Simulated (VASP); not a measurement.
Input:

```xyz
1
Lattice="0.0000 1.7598 1.7598 1.7598 0.0000 1.7598 1.7598 1.7598 0.0000" Properties=species:S:1:pos:R:3 pbc="T T T"
Cu     0.0000     0.0000     0.0000
```

Method: LDA (Ceperley-Alder, Perdew-Zunger), VASP's LDA PAW potentials (set 64) (plane waves; VASP). Run with 480 eV cut-off, 22×22×22 Γ-centred mesh, first-order Methfessel-Paxton smearing of 0.10 eV, potentials Cu.

Each row applies one change to this cell, which was relaxed at other settings and keeps the small stress of the first row; at a fixed cut-off the stress holds a Pulay part, so it need not integrate to ΔE exactly. Stress is in GPa, positive when the cell is compressed.

```csv
change,ΔE (meV/atom),σxx,σyy,σzz,"largest shear component, with its sign (GPa)",largest force (eV/Å)
none,0.0,0.32,0.32,0.32,0.00,0.000
isotropic strain of +0.5 %,0.7,-2.40,-2.40,-2.40,0.00,0.000
isotropic strain of -0.5 %,2.2,3.27,3.27,3.27,0.00,0.000
isotropic strain of +1.0 %,4.0,-4.90,-4.90,-4.90,0.00,0.000
isotropic strain of -1.0 %,7.6,6.45,6.45,6.45,0.00,0.000
isotropic strain of +1.5 %,?,?,?,?,?,?
isotropic strain of -1.5 %,16.1,9.89,9.89,9.89,0.00,0.000
isotropic strain of +2.0 %,18.3,-9.33,-9.33,-9.33,0.00,0.000
isotropic strain of -2.0 %,28.1,13.60,13.60,13.60,0.00,0.000
isotropic strain of +2.5 %,28.9,-11.28,-11.28,-11.28,0.00,0.000
isotropic strain of -2.5 %,43.8,17.62,17.62,17.62,0.00,0.000
isotropic strain of +3.0 %,?,?,?,?,?,?
isotropic strain of -3.0 %,63.3,21.94,21.94,21.94,0.00,0.000
```

Q: What belongs in the gaps?

A: 
- isotropic strain of +1.5 %, ΔE (meV/atom): 10.0
- isotropic strain of +1.5 %, σxx: -7.21
- isotropic strain of +1.5 %, σyy: -7.21
- isotropic strain of +1.5 %, σzz: -7.21
- isotropic strain of +1.5 %, largest shear component, with its sign (GPa): 0.00
- isotropic strain of +1.5 %, largest force (eV/Å): 0.000
- isotropic strain of +3.0 %, ΔE (meV/atom): 41.6
- isotropic strain of +3.0 %, σxx: -13.07
- isotropic strain of +3.0 %, σyy: -13.07
- isotropic strain of +3.0 %, σzz: -13.07
- isotropic strain of +3.0 %, largest shear component, with its sign (GPa): 0.00
- isotropic strain of +3.0 %, largest force (eV/Å): 0.000

Failed runs are left out, and for metals the shear rows, which the mesh's noise covers.

The compound is Cu in the fcc structure.
